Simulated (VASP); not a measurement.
Level of theory: vdW-DF-cx, VASP's PBE PAW potentials (set 64) (plane waves; VASP).

A VASP calculation is set up with these files.

### POSCAR
```
NiSi2
1
    0.0000000000     2.7096859693     2.7096859693
    2.7096859693     0.0000000000     2.7096859693
    2.7096859693     2.7096859693    -0.0000000000
Si Ni
2 1
Direct
  0.2500000000   0.2500000000   0.2500000000
  0.7500000000   0.7500000000   0.7500000000
  0.0000000000   0.0000000000   0.0000000000
```

INCAR:
```
! general
SYSTEM   = NiSi2
PREC     = Accurate
ENCUT    = 520
LREAL    = .FALSE.   ! projection in real space or not
LASPH    = .TRUE.
ICHARG   = 11

! electronic loop
EDIFF    = 1E-7
NELM     = 100   ! most electronic steps
ALGO     = Normal   ! blocked Davidson
LMAXMIX  = 4   ! l cut-off of mixed one-centre charges

! smearing
ISMEAR   = 0
SIGMA    = 0.05   ! width (eV)

! functional
GGA      = CX
LUSE_VDW = .TRUE.
AGGAC    = 0.0

! output
LWAVE    = .FALSE.
LCHARG   = .FALSE.
LORBIT   = 11
```

KPOINTS:
```
k-points along high-symmetry lines
15
Line-mode
Reciprocal
  0.000000   0.000000   0.000000 ! GAMMA
  0.500000   0.000000   0.500000 ! X

  0.500000   0.000000   0.500000 ! X
  0.625000   0.250000   0.625000 ! U

  0.375000   0.375000   0.750000 ! K
  0.000000   0.000000   0.000000 ! GAMMA

  0.000000   0.000000   0.000000 ! GAMMA
  0.500000   0.500000   0.500000 ! L

  0.500000   0.500000   0.500000 ! L
  0.500000   0.250000   0.750000 ! W

  0.500000   0.250000   0.750000 ! W
  0.500000   0.000000   0.500000 ! X
```

POTCAR, in this order: Si Ni (PBE.64 set). Program: vasp_std. Read from the step before: CHGCAR.

The run wrote:

File OSZICAR:
```
       N       E                     dE             d eps       ncg     rms          rms(c)
DAV:   1     0.759938660551E+02    0.75994E+02   -0.81644E+03  2340   0.143E+03
DAV:   2    -0.821726185486E+01   -0.84211E+02   -0.79380E+02  2420   0.255E+02
DAV:   3    -0.118985761853E+02   -0.36813E+01   -0.35663E+01  3068   0.594E+01
DAV:   4    -0.119602276960E+02   -0.61652E-01   -0.61422E-01  2804   0.685E+00
DAV:   5    -0.119618608816E+02   -0.16332E-02   -0.16307E-02  3049   0.115E+00
DAV:   6    -0.119619309455E+02   -0.70064E-04   -0.70065E-04  3387   0.206E-01
DAV:   7    -0.119619316569E+02   -0.71137E-06   -0.70991E-06  3069   0.180E-02
DAV:   8    -0.119619316866E+02   -0.29700E-07   -0.30794E-07  2379   0.281E-03
   1 F= -.11961932E+02 E0= -.11960990E+02  d E =-.188281E-02
```

File OUTCAR:
```
 val. band max:       10.3828366080   @ k =   0.6071   0.2143   0.6071

 cond. band min:      10.4303777578   @ k =   0.6161   0.2321   0.6161



 k-point     1 :       0.0000    0.0000    0.0000
  band No.  band energies     occupation
      1      -3.4737      2.00000
      2       5.1213      2.00000
      3       5.1213      2.00000
      4       5.1213      2.00000
      5       6.7984      2.00000
      6       6.7984      2.00000
      7       9.9904      2.00000
      8      11.9816      0.00000
      9      11.9816      0.00000
     10      11.9816      0.00000
     11      12.5762      0.00000
     12      12.5762      0.00000
     13      12.5762      0.00000

 k-point     2 :       0.0357    0.0000    0.0357
  band No.  band energies     occupation
      1      -3.4486      2.00000
      2       5.0816      2.00000
      3       5.1236      2.00000
      4       5.1236      2.00000
      5       6.7835      2.00000
      6       6.8032      2.00000
      7       9.9806      2.00000
      8      11.5708      0.00000
      9      11.5708      0.00000
     10      12.0713      0.00000
     11      12.4705      0.00000
     12      13.0207      0.00000
     13      13.0207      0.00000

 k-point     3 :       0.0714    0.0000    0.0714
  band No.  band energies     occupation
      1      -3.3734      2.00000
      2       4.9684      2.00000
      3       5.1305      2.00000
      4       5.1305      2.00000
      5       6.7380      2.00000
      6       6.8174      2.00000
      7       9.9570      2.00000
      8      10.9927      0.00000
      9      10.9927      0.00000
     10      12.1449      0.00000
     11      12.3290      0.00000
     12      13.6951      0.00000
     13      13.6951      0.00000

 k-point     4 :       0.1071    0.0000    0.1071
  band No.  band energies     occupation
      1      -3.2482      2.00000
      2       4.7968      2.00000
      3       5.1429      2.00000
      4       5.1429      2.00000
...
```

The density is held fixed in this step, so its total energy and stress have no physical meaning. NiSi2 is a metal here: the "val. band max" and "cond. band min" are only the nearest levels below and above the Fermi level on this path, not the edges of a gap. The Fermi level and occupations come from the k-points of the path alone, not from a uniform mesh.

The compound is NiSi2 in the fluorite structure. It was relaxed first. The run is not spin-polarised, so no magnetic state was tried.
